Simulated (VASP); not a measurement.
These are PBE GGA, VASP's PBE PAW potentials (set 64) (plane waves; VASP) values and carry that method's errors.

VASP ran on this input.

File KPOINTS:
```
k-points along high-symmetry lines
15
Line-mode
Reciprocal
  0.000000   0.000000   0.000000 ! GAMMA
  0.500000   0.000000   0.500000 ! X

  0.500000   0.000000   0.500000 ! X
  0.625000   0.250000   0.625000 ! U

  0.375000   0.375000   0.750000 ! K
  0.000000   0.000000   0.000000 ! GAMMA

  0.000000   0.000000   0.000000 ! GAMMA
  0.500000   0.500000   0.500000 ! L

  0.500000   0.500000   0.500000 ! L
  0.500000   0.250000   0.750000 ! W

  0.500000   0.250000   0.750000 ! W
  0.500000   0.000000   0.500000 ! X
```

### POSCAR
```
HfC
1.0
  0.0000000000   2.3236476523   2.3236476523
  2.3236476523   0.0000000000   2.3236476523
  2.3236476523   2.3236476523   0.0000000000
Hf C
1 1
direct
  0.0000000000   0.0000000000   0.0000000000
  0.5000000000   0.5000000000   0.5000000000
```

INCAR:
```
! general
SYSTEM  = HfC
PREC    = Accurate
ENCUT   = 520   ! plane-wave cut-off (eV)
LREAL   = .False.
LASPH   = .True.
ICHARG  = 11   ! fixed density

! electronic loop
EDIFF   = 1E-7   ! SCF stop (eV)
NELM    = 100
ALGO    = Normal   ! blocked Davidson
LMAXMIX = 6   ! l cut-off of mixed one-centre charges

! smearing
ISMEAR  = 0
SIGMA   = 0.05   ! width (eV)

! functional
GGA     = PE

! output
LWAVE   = .False.
LCHARG  = .False.
LORBIT  = 11   ! lm-projected
```

POTCAR, in this order: Hf_pv C (PBE.64 set). Program: vasp_std. Read from the step before: CHGCAR.

Output

OUTCAR:
```
 ion  position               nearest neighbor table
   1  0.000  0.000  0.000-   2 2.32   2 2.32   2 2.32   2 2.32   2 2.32   2 2.32
   2  0.500  0.500  0.500-   1 2.32   1 2.32   1 2.32   1 2.32   1 2.32   1 2.32
  LATTYP: Found a face centered cubic cell.
 ALAT       =     4.6472953046
 Subroutine PRICEL returns:
 Original cell was already a primitive cell.
 Subroutine GETGRP returns: Found 48 space group operations
The static configuration has the point symmetry O_h .
The dynamic configuration has the point symmetry O_h .
 Subroutine INISYM returns: Found 48 space group operations
   k-points           NKPTS =     90   k-points in BZ     NKDIM =     90   number of bands    NBANDS=     11
   number of dos      NEDOS =    301   number of ions     NIONS =      2
   total plane-waves  NPLWV =  13824
   dimension x,y,z NGX =    24 NGY =   24 NGZ =   24
   dimension x,y,z NGXF=    48 NGYF=   48 NGZF=   48
   ions per type =               1   1
   PREC   = accura    normal or accurate (medium, high low for compatibility)
   ISTART =      0    job   : 0-new  1-cont  2-samecut
   ICHARG =     11    charge: 1-file 2-atom 10-const
   ISPIN  =      1    spin polarized calculation?
   LNONCOLLINEAR =      F non collinear calculations
   LSORBIT =      F    spin-orbit coupling
   INIWAV =      1    electr: 0-lowe 1-rand  2-diag
   ENCUT  =  520.0 eV  38.22 Ry    6.18 a.u.   6.11  6.11  6.11*2*pi/ulx,y,z
   NELM   =    100;   NELMIN=  2; NELMDL= -5     # of ELM steps
   EDIFF  = 0.1E-06   stopping-criterion for ELM
   LREAL  =      F    real-space projection
   NLSPLINE    = F    spline interpolate recip. space projectors
   LMAXMIX     =    6 max onsite mixed and CHGCAR
   VOSKOWN=      0    Vosko Wilk Nusair interpolation
   EDIFFG = 0.1E-05   stopping-criterion for IOM
   NSW    =      0    number of steps for IOM
   NBLOCK =      1;   KBLOCK =      1    inner block; outer block
   IBRION =     -1    ionic relax: 0-MD 1-quasi-New 2-CG
   NFREE  =      0    steps in history (QN), initial steepest desc. (CG)
   ISIF   =      2    stress and relaxation
   ISYM   =      2    0-nonsym 1-usesym 2-fastsym
   TEIN   =    0.0    initial temperature
   TEBEG  =    0.0;   TEEND  =   0.0 temperature during run
...
```

**OSZICAR**
```
       N       E                     dE             d eps       ncg     rms          rms(c)
DAV:   1     0.235061023656E+02    0.23506E+02   -0.78226E+03  1980   0.121E+03
DAV:   2    -0.166678020241E+02   -0.40174E+02   -0.38216E+02  2561   0.206E+02
DAV:   3    -0.180532823357E+02   -0.13855E+01   -0.13518E+01  2578   0.284E+01
DAV:   4    -0.180700622228E+02   -0.16780E-01   -0.16734E-01  2370   0.317E+00
DAV:   5    -0.180704215377E+02   -0.35931E-03   -0.35916E-03  2657   0.334E-01
DAV:   6    -0.180704282905E+02   -0.67528E-05   -0.67531E-05  2490   0.357E-02
DAV:   7    -0.180704284679E+02   -0.17739E-06   -0.17680E-06  2645   0.483E-03
DAV:   8    -0.180704284752E+02   -0.72271E-08   -0.72266E-08  1821   0.810E-04
   1 F= -.18070428E+02 E0= -.18070086E+02  d E =-.684225E-03
```

**OUTCAR**
```
 val. band max:        6.2770524176   @ k =   0.5625   0.1250   0.5625

 cond. band min:       6.3473075708   @ k =   0.0714   0.0714   0.0714



 k-point     1 :       0.0000    0.0000    0.0000
  band No.  band energies     occupation
      1     -23.5971      2.00000
      2     -23.5971      2.00000
      3     -23.5971      2.00000
      4      -6.3505      2.00000
      5       6.9689      0.00000
      6       6.9689      0.00000
      7       6.9689      0.00000
      8       7.3587      0.00000
      9       7.3587      0.00000
     10       7.3587      0.00000
     11       9.3629      0.00000

 k-point     2 :       0.0357    0.0000    0.0357
  band No.  band energies     occupation
      1     -23.6057      2.00000
      2     -23.6000      2.00000
      3     -23.6000      2.00000
      4      -6.3075      2.00000
      5       6.5552      0.00000
      6       6.6970      0.00000
      7       6.6970      0.00000
      8       7.2947      0.00000
      9       7.6928      0.00000
     10       7.6928      0.00000
     11       9.3827      0.00000

 k-point     3 :       0.0714    0.0000    0.0714
  band No.  band energies     occupation
      1     -23.6309      2.00000
      2     -23.6087      2.00000
      3     -23.6087      2.00000
      4      -6.1810      2.00000
      5       5.7344      2.00000
      6       6.3550      0.10810
      7       6.3550      0.10810
      8       7.1136      0.00000
      9       8.2192      0.00000
     10       8.2192      0.00000
     11       9.4415      0.00000

 k-point     4 :       0.1071    0.0000    0.1071
  band No.  band energies     occupation
      1     -23.6709      2.00000
      2     -23.6228      2.00000
      3     -23.6228      2.00000
      4      -5.9794      2.00000
      5       4.8594      2.00000
      6       6.0680      2.00000
      7       6.0680      2.00000
      8       6.8422      0.00000
      9       8.8052      0.00000
     10       8.8052      0.00000
...
```

The density is held fixed in this step, so its total energy and stress have no physical meaning. Unless said otherwise, spin-orbit coupling is left out, though it shifts the bands of the heavy elements here.

The compound is HfC in the rock salt structure. It was relaxed first. It is a metal at this level: bands cross the Fermi level, so the printed valence band maximum and conduction band minimum don't bound a gap. The occupations come from the k-points of the path alone, not from a uniform mesh.
